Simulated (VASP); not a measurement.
## LaAsRuO: convergence with the SCF threshold and speed settings

A convergence test on LaAsRuO: the SCF threshold and speed settings. The series runs use PBE. The SCF threshold tried: EDIFF = 0.01; EDIFF = 0.001; EDIFF = 1E-04; EDIFF = 1E-05; EDIFF = 1E-06; EDIFF = 1E-08. The speed settings tried: KPAR = 1, NCORE = 1; KPAR = 1, NCORE = 2; KPAR = 1, NCORE = 8; KPAR = 2, NCORE = 1; KPAR = 2, NCORE = 4; KPAR = 8, NCORE = 1; LREAL = Auto; NSIM = 1; NSIM = 8; ALGO = Fast; ISYM = 0; PREC = Normal; LPLANE = .FALSE.. The start is a computed cell from the Materials Project.

Method: PBE, no spin polarisation; plane waves and PAW (La, As, Ru_pv, O), in VASP 6.6.1.

## (1) Set-up

It takes space group P4/nmm (No. 129, tetragonal). The conventional cell has a = 4.188 Å, b = 4.188 Å, c = 9.116 Å, α = 90.00°, β = 90.00°, γ = 90.00°. Nearest to La lie 4 Ru at 2.84 Å and 1 As at 3.14 Å and 4 O at 3.37 Å. Nearest to As lie 4 O at 2.15 Å. Nearest to Ru lie 4 La at 2.84 Å and 4 Ru at 2.96 Å. Nearest to O lie 4 As at 2.15 Å and 4 La at 3.37 Å. Farther neighbours and most contacts between anions are not listed.

Structure file:

```xyz
8
Lattice="4.1876 0.0000 0.0000 0.0000 4.1876 0.0000 0.0000 0.0000 9.1159" Properties=species:S:1:pos:R:3 pbc="T T T"
La    0.0000    2.0938    7.2000
La    2.0938    0.0000    1.9158
As    0.0000    2.0938    4.0582
As    2.0938    0.0000    5.0576
Ru    0.0000    0.0000    0.0000
Ru    2.0938    2.0938    0.0000
O     0.0000    0.0000    4.5579
O     2.0938    2.0938    4.5579
```

## (2) SCF threshold: EDIFF = 0.01

EDIFF stops the electronic loop; forces need it tighter than energies do. PBE, the usual starting point, adds the gradient of the density.

Input file INCAR:

```
SYSTEM = LaAsRuO
PREC = Accurate
ENCUT = 520
EDIFF = 0.01
NELM = 100
ISMEAR = -1
SIGMA = 0.05
LREAL = .FALSE.
ALGO = Normal
GGA = PE
NBANDS = 44
LASPH = .TRUE.
LORBIT = 11
LWAVE = .FALSE.
LCHARG = .FALSE.
KPAR = 8
ISIF = 2
```

Input file POSCAR:

```
LaAsRuO
1.0
    4.1875720000      0.0000000000      0.0000000000
    0.0000000000      4.1875720000      0.0000000000
    0.0000000000      0.0000000000      9.1158540000
La As Ru O
2 2 2 2
Direct
    0.0000000000      0.5000000000      0.7898370000
    0.5000000000      0.0000000000      0.2101630000
    0.0000000000      0.5000000000      0.4451850000
    0.5000000000      0.0000000000      0.5548150000
    0.0000000000      0.0000000000      0.0000000000
    0.5000000000      0.5000000000      0.0000000000
    0.0000000000      0.0000000000      0.5000000000
    0.5000000000      0.5000000000      0.5000000000
```

Input file KPOINTS:

```
Automatic mesh
0
Gamma
6 6 3
0 0 0
```

Potentials, in the order of the species: La, As, Ru_pv and O (PBE family, release 64).

Run with:

```console
> mpirun -np 8 vasp_std
```

Log:

```text
[banner, memory and clock lines left out]
running    8 mpi-ranks, on    1 nodes
 distrk:  each k-point on    1 cores,    8 groups
 distr:  one band on    1 cores,    1 groups

 POSCAR found type information on POSCAR LaAsRuO
 POSCAR found :  4 types and       8 ions
|                                                                             |
|           W    W    AA    RRRRR   N    N  II  N    N   GGGG   !!!           |
|           W    W   A  A   R    R  NN   N  II  NN   N  G    G  !!!           |
|           W    W  A    A  R    R  N N  N  II  N N  N  G       !!!           |
|           W WW W  AAAAAA  RRRRR   N  N N  II  N  N N  G  GGG   !            |
|           WW  WW  A    A  R   R   N   NN  II  N   NN  G    G                |
|           W    W  A    A  R    R  N    N  II  N    N   GGGG   !!!           |
|                                                                             |
|     For optimal performance we recommend to set                             |
|       NCORE = 2 up to number-of-cores-per-socket                            |
|     NCORE specifies how many cores store one orbital (NPAR=cpu/NCORE).      |
|     This setting can greatly improve the performance of VASP for DFT.       |
|     The default, NCORE=1 might be grossly inefficient on modern             |
|     multi-core architectures or massively parallel machines. Do your        |
|     Unfortunately you need to use the default for GW and RPA                |
|     calculations (for HF NCORE is supported but not extensively tested      |
|     yet).                                                                   |
|                                                                             |

 LDA part: xc-table for (Slater+PW92), standard interpolation
 POSCAR, INCAR and KPOINTS ok, starting setup
 FFT: planning ... GRIDC
 FFT: planning ... GRID_SOFT
 FFT: planning ... GRID
 WAVECAR not read
 entering main loop
       N       E                     dE             d eps       ncg     rms          rms(c)
DAV:   1     0.978268513781E+03    0.97827E+03   -0.30933E+04  1904   0.230E+03
DAV:   2     0.151443481232E+03   -0.82683E+03   -0.80190E+03  2076   0.493E+02
DAV:   3    -0.130267608061E+02   -0.16447E+03   -0.15903E+03  2640   0.235E+02
DAV:   4    -0.486733698719E+02   -0.35647E+02   -0.34051E+02  3244   0.739E+01
DAV:   5    -0.532247388539E+02   -0.45514E+01   -0.44659E+01  3360   0.276E+01    0.131E+01
DAV:   6    -0.508637517666E+02    0.23610E+01   -0.83585E+01  2648   0.209E+01    0.126E+01
DAV:   7    -0.496175352851E+02    0.12462E+01   -0.30903E+01  3024   0.262E+01    0.744E+00
DAV:   8    -0.488628659099E+02    0.75467E+00   -0.73623E+00  3264   0.115E+01    0.302E+00
DAV:   9    -0.488571018547E+02    0.57641E-02   -0.89653E-01  3096   0.432E+00    0.120E+00
DAV:  10    -0.488378692473E+02    0.19233E-01   -0.15663E-01  2624   0.243E+00    0.445E-01
DAV:  11    -0.488366535469E+02    0.12157E-02   -0.30791E-02  1648   0.986E-01
   1 F= -.48836654E+02 E0= -.48813027E+02  d E =-.472535E-01
```

It took 27 s on 8 MPI ranks of Intel Xeon Platinum 8259CL at 2.50GHz (Skylake/Cascade Lake), shared host; peak memory 2.9 GiB; 3.1 min of CPU time.

Lines that name or quote the potential files are left out of all logs, and their timing lines are given in words.

Parts of OUTCAR (step 2):

```text
ion  position               nearest neighbor table
   1  0.000  0.500  0.790-   5 2.84   6 2.84   5 2.84   6 2.84   3 3.14
   2  0.500  0.000  0.210-   5 2.84   6 2.84   6 2.84   5 2.84   4 3.14
   3  0.000  0.500  0.445-   7 2.15   8 2.15   7 2.15   8 2.15   1 3.14
   4  0.500  0.000  0.555-   7 2.15   8 2.15   8 2.15   7 2.15   2 3.14
   5  0.000  0.000  0.000-   1 2.84   2 2.84   1 2.84   2 2.84   6 2.96   6 2.96   6 2.96   6 2.96

  LATTYP: Found a simple tetragonal cell.
 ALAT       =     4.1875720000
 C/A-ratio  =     2.1768829288

 Subroutine GETGRP returns: Found 16 space group operations
 (whereof  8 operations were pure point group operations)

The static configuration has the point symmetry D_2d.
 The point group associated with its full space group is D_4h.

 Found     20 irreducible k-points:

   k-points           NKPTS =     20   k-points in BZ     NKDIM =     20   number of bands    NBANDS=     44

   dimension x,y,z NGX =    32 NGY =   32 NGZ =   70
   dimension x,y,z NGXF=    64 NGYF=   64 NGZF=  140

   ENCUT  =  520.0 eV  38.22 Ry    6.18 a.u.   7.79  7.79 16.95*2*pi/ulx,y,z

   NELECT =      72.0000    total number of electrons

 k-points in reciprocal lattice and weights: Automatic mesh
   0.00000000  0.00000000  0.00000000       0.009
   0.16666667  0.00000000  0.00000000       0.037
   0.33333333  0.00000000  0.00000000       0.037
   0.50000000  0.00000000  0.00000000       0.019
   0.16666667  0.16666667  0.00000000       0.037
   0.33333333  0.16666667  0.00000000       0.074
   0.50000000  0.16666667  0.00000000       0.037
   0.33333333  0.33333333  0.00000000       0.037
   0.50000000  0.33333333  0.00000000       0.037
[...]
0.50000000  0.33333333  0.33333333       0.074
   0.50000000  0.50000000  0.33333333       0.019

 average (electrostatic) potential at core
       1 -95.8259       2 -95.8259       3 -48.3625       4 -48.3625       5 -71.1560
       6 -71.1560       7 -69.5426       8 -69.5426

 E-fermi :   7.3182

 k-point     1 :       0.0000    0.0000    0.0000
  band No.  band energies     occupation
    ...
     31       5.5672      2.00000
     32       6.5714      2.00000
     33       6.8306      1.99988
     34       7.0461      1.99138
     35       7.0461      1.99138
     36       7.7540      0.00033
     37       8.7146      0.00000
     38       8.8991      0.00000
     39       9.2954      0.00000
     40       9.5514      0.00000
    ...

 k-point     2 :       0.1667    0.0000    0.0000
  band No.  band energies     occupation
    ...
     31       5.7271      2.00000
     32       6.4630      2.00000
     33       6.6191      2.00000
     34       6.8781      1.99970
     35       7.3309      0.87430
     36       7.6836      0.00134
     37       8.2334      0.00000
     38       8.4945      0.00000
     39       8.7237      0.00000
     40       9.1637      0.00000
    ...

 k-point     3 :       0.3333    0.0000    0.0000
  band No.  band energies     occupation
    ...
     33       6.5000      2.00000
     34       6.6882      1.99999
     35       6.9712      1.99806
     36       7.1344      1.95062
     37       7.2073      1.80360
     38       7.9392      0.00001
     39       8.4607      0.00000
     40       8.7868      0.00000
     41       9.3970      0.00000
     42       9.6553      0.00000
    ...

  Total       -0.0827689     -0.0827689     -0.0528937      0.0000000      0.0000000      0.0000000
  in kB       -0.8295754     -0.8295754     -0.5301428      0.0000000      0.0000000      0.0000000
  external PRESSURE =      -0.7297645 kB  Pullay stress =       0.0000000 kB

  energy-cutoff  :      520.00
  volume of cell :      159.85
      direct lattice vectors                 reciprocal lattice vectors
     4.187572000  0.000000000  0.000000000     0.238801864  0.000000000  0.000000000
     0.000000000  4.187572000  0.000000000     0.000000000  0.238801864  0.000000000
     0.000000000  0.000000000  9.115854000     0.000000000  0.000000000  0.109698993

 POSITION                                       TOTAL-FORCE (eV/Angst)
 -----------------------------------------------------------------------------------
      0.00000      2.09379      7.20004        -0.000000     -0.000000      0.290334
      2.09379      0.00000      1.91582         0.000000      0.000000     -0.290334
      0.00000      2.09379      4.05824         0.000000     -0.000000     -0.225840
      2.09379      0.00000      5.05761         0.000000      0.000000      0.225840
      0.00000      0.00000      0.00000         0.000000      0.000000      0.000000
      2.09379      2.09379      0.00000         0.000000     -0.000000      0.000000
      0.00000      0.00000      4.55793        -0.000000      0.000000      0.000000
      2.09379      2.09379      4.55793         0.000000      0.000000      0.000000
 -----------------------------------------------------------------------------------
    total drift:                                0.000000     -0.000000     -0.000000

  FREE ENERGIE OF THE ION-ELECTRON SYSTEM (eV)
  ---------------------------------------------------
  free  energy   TOTEN  =       -48.8366535469 eV

  energy  without entropy=      -48.7894000753  energy(sigma->0) =      -48.81302681

 total charge
# of ion       s       p       d       f       tot
--------------------------------------------------
    1        2.040   5.567   0.904   0.248   8.758
    2        2.040   5.567   0.904   0.248   8.758
    3        1.359   1.180   0.083   0.000   2.622
    4        1.359   1.180   0.083   0.000   2.622
    5        0.369   6.065   6.241   0.000  12.676
    6        0.369   6.065   6.241   0.000  12.676
    7        1.614   3.306   0.000   0.000   4.920
    8        1.614   3.306   0.000   0.000   4.920
--------------------------------------------------
tot         10.762  32.236  14.457   0.496  57.952

[... 3 further parts left out ...]
```

This run has no spin polarisation, although Ru can carry a moment. The k-mesh is coarse for a metal.

This step gave:

```
electronic steps        : 11
electrons               : 72
bands                   : 44
irreducible k points    : 20
symmetry operations     : 16
free energy (TOTEN)     : -48.84 eV
energy at zero smearing : -48.81 eV
Fermi energy            : 7.318 eV
pressure                : -0.07298 GPa
metallic                : yes
```

The series starts at -6.1016 eV an atom and -0.07 GPa, after 11 cycles in 27 s.

## (3) SCF threshold: EDIFF = 0.001

INCAR: that of step 2 with these lines changed.

```diff
@@ -3,3 +3,3 @@
 ENCUT = 520
-EDIFF = 0.01
+EDIFF = 0.001
 NELM = 100
```

POSCAR is that of step 2.

KPOINTS is that of step 2.

Run with:

```console
> mpirun -np 8 vasp_std
```

Log:

```text
[banner, memory and clock lines left out]
running    8 mpi-ranks, on    1 nodes
[...]
[... a notice as in an earlier step ...]

 LDA part: xc-table for (Slater+PW92), standard interpolation
 POSCAR, INCAR and KPOINTS ok, starting setup
[...]
entering main loop
       N       E                     dE             d eps       ncg     rms          rms(c)
[... 9 cycles as in an earlier step ...]
DAV:  10    -0.488382000110E+02    0.18902E-01   -0.15998E-01  3112   0.243E+00    0.444E-01
DAV:  11    -0.488375554840E+02    0.64453E-03   -0.33498E-02  3008   0.754E-01    0.263E-01
DAV:  12    -0.488378689092E+02   -0.31343E-03   -0.36463E-03  1968   0.433E-01
   1 F= -.48837869E+02 E0= -.48814133E+02  d E =-.474721E-01
```

Wall time 28 s (8 MPI ranks); peak memory 2.9 GiB; 3.4 min of CPU time.

OUTCAR, selected parts (step 3):

```text
  Total        0.0905617      0.0905617      0.0177343      0.0000000      0.0000000      0.0000000
  in kB        0.9076814      0.9076814      0.1777476      0.0000000      0.0000000      0.0000000
  external PRESSURE =       0.6643701 kB  Pullay stress =       0.0000000 kB

 POSITION                                       TOTAL-FORCE (eV/Angst)
 -----------------------------------------------------------------------------------
      0.00000      2.09379      7.20004        -0.000000     -0.000000      0.136402
      2.09379      0.00000      1.91582         0.000000     -0.000000     -0.136402
      0.00000      2.09379      4.05824        -0.000000     -0.000000     -0.237833
      2.09379      0.00000      5.05761         0.000000     -0.000000      0.237833
      0.00000      0.00000      0.00000         0.000000     -0.000000     -0.000000
      2.09379      2.09379      0.00000         0.000000      0.000000     -0.000000
      0.00000      0.00000      4.55793         0.000000     -0.000000     -0.000000
      2.09379      2.09379      4.55793         0.000000     -0.000000     -0.000000
 -----------------------------------------------------------------------------------
    total drift:                                0.000000     -0.000000     -0.000000

  FREE ENERGIE OF THE ION-ELECTRON SYSTEM (eV)
  ---------------------------------------------------
  free  energy   TOTEN  =       -48.8378689092 eV

  energy  without entropy=      -48.7903968278  energy(sigma->0) =      -48.81413287

[... 2 parts as in an earlier step ...]

[... 1 further part left out ...]
[key lines of the parts left out:]
E-fermi :   7.3235
```

Against the run before the energy moves by -0.14 meV an atom and the pressure by +0.14 GPa, after 12 cycles in 28 s.

## (4) SCF threshold: EDIFF = 1E-04

INCAR: that of step 3 with these lines changed.

```diff
@@ -3,3 +3,3 @@
 ENCUT = 520
-EDIFF = 0.001
+EDIFF = 1E-04
 NELM = 100
```

POSCAR is that of step 3.

KPOINTS is that of step 3.

Run with:

```console
> mpirun -np 8 vasp_std
```

Log:

```text
[... set-up lines as in an earlier step ...]
 entering main loop
       N       E                     dE             d eps       ncg     rms          rms(c)
[... 10 cycles as in an earlier step ...]
DAV:  11    -0.488375616173E+02    0.63839E-03   -0.33559E-02  3088   0.754E-01    0.263E-01
DAV:  12    -0.488379668031E+02   -0.40519E-03   -0.45364E-03  3216   0.424E-01    0.637E-02
DAV:  13    -0.488380221546E+02   -0.55352E-04   -0.45778E-04  1840   0.113E-01
   1 F= -.48838022E+02 E0= -.48814330E+02  d E =-.473850E-01
```

It took 31 s on 8 MPI ranks; peak memory 3 GiB.

Parts of OUTCAR (step 4):

```text
  Total        0.1566744      0.1566744      0.0054816      0.0000000     -0.0000000      0.0000000
  in kB        1.5703149      1.5703149      0.0549407      0.0000000     -0.0000000      0.0000000
  external PRESSURE =       1.0651902 kB  Pullay stress =       0.0000000 kB

 POSITION                                       TOTAL-FORCE (eV/Angst)
 -----------------------------------------------------------------------------------
      0.00000      2.09379      7.20004         0.000000      0.000000      0.149480
      2.09379      0.00000      1.91582        -0.000000     -0.000000     -0.149480
      0.00000      2.09379      4.05824         0.000000      0.000000     -0.239490
      2.09379      0.00000      5.05761         0.000000      0.000000      0.239490
      0.00000      0.00000      0.00000         0.000000      0.000000     -0.000000
      2.09379      2.09379      0.00000        -0.000000     -0.000000     -0.000000
      0.00000      0.00000      4.55793         0.000000      0.000000     -0.000000
      2.09379      2.09379      4.55793         0.000000      0.000000     -0.000000
 -----------------------------------------------------------------------------------
    total drift:                                0.000000     -0.000000     -0.000000

  FREE ENERGIE OF THE ION-ELECTRON SYSTEM (eV)
  ---------------------------------------------------
  free  energy   TOTEN  =       -48.8380221546 eV

  energy  without entropy=      -48.7906371802  energy(sigma->0) =      -48.81432967

[... 2 parts as in an earlier step ...]

[... 1 further part left out ...]
[key lines of the parts left out:]
E-fermi :   7.3232
```

Against the run before the energy moves by -0.02 meV an atom and the pressure by +0.04 GPa, after 13 cycles in 31 s.

## (5) SCF threshold: EDIFF = 1E-05

INCAR: that of step 4 with these lines changed.

```diff
@@ -3,3 +3,3 @@
 ENCUT = 520
-EDIFF = 1E-04
+EDIFF = 1E-05
 NELM = 100
```

POSCAR is that of step 4.

KPOINTS is that of step 4.

Run with:

```console
> mpirun -np 8 vasp_std
```

Log:

```text
[... set-up lines as in an earlier step ...]
 entering main loop
       N       E                     dE             d eps       ncg     rms          rms(c)
[... 12 cycles as in an earlier step ...]
DAV:  13    -0.488380306288E+02   -0.63826E-04   -0.54255E-04  3168   0.113E-01    0.352E-02
DAV:  14    -0.488380430953E+02   -0.12467E-04   -0.81505E-05  2688   0.564E-02    0.118E-02
DAV:  15    -0.488380423662E+02    0.72909E-06   -0.16605E-05  1320   0.280E-02
   1 F= -.48838042E+02 E0= -.48814336E+02  d E =-.474134E-01
```

The job ended after 35 s (8 MPI ranks; peak memory 3 GiB).

Parts of OUTCAR (step 5):

```text
  Total        0.0963257      0.0963257     -0.0807890      0.0000000      0.0000000      0.0000000
  in kB        0.9654520      0.9654520     -0.8097312      0.0000000      0.0000000      0.0000000
  external PRESSURE =       0.3737243 kB  Pullay stress =       0.0000000 kB

 POSITION                                       TOTAL-FORCE (eV/Angst)
 -----------------------------------------------------------------------------------
      0.00000      2.09379      7.20004         0.000000      0.000000      0.140447
      2.09379      0.00000      1.91582         0.000000      0.000000     -0.140447
      0.00000      2.09379      4.05824        -0.000000      0.000000     -0.239189
      2.09379      0.00000      5.05761         0.000000      0.000000      0.239189
      0.00000      0.00000      0.00000         0.000000      0.000000      0.000000
      2.09379      2.09379      0.00000         0.000000     -0.000000      0.000000
      0.00000      0.00000      4.55793         0.000000      0.000000      0.000000
      2.09379      2.09379      4.55793         0.000000     -0.000000      0.000000
 -----------------------------------------------------------------------------------
    total drift:                                0.000000     -0.000000     -0.000000

  FREE ENERGIE OF THE ION-ELECTRON SYSTEM (eV)
  ---------------------------------------------------
  free  energy   TOTEN  =       -48.8380423662 eV

  energy  without entropy=      -48.7906289429  energy(sigma->0) =      -48.81433565

[... 2 parts as in an earlier step ...]

[... 1 further part left out ...]
[key lines of the parts left out:]
E-fermi :   7.3241
```

Against the run before the energy stays within 0.01 meV an atom; the pressure moves by -0.07 GPa, after 15 cycles in 35 s.

(Continued in part 2 of 4.)

[Lines on the potential files, build, host, timing and source positions are cut from VASP's logs without a mark.]

[Logs are printed without paths, hosts, clocks, repeated set-up lines and the standing remarks that a program may print on its own settings, such as how far it seeks lower states.]

[Hosts, paths, dates, database ids (printed as entryN), source tags and the programs' standing remarks are cut or masked in the printed files.]

[A measured line is paired with the nearest computed mode of its activity, which favours agreement.]

[In band tables of VASP the shares of atoms and orbitals are scaled to a sum of 1 inside the atoms' spheres.]
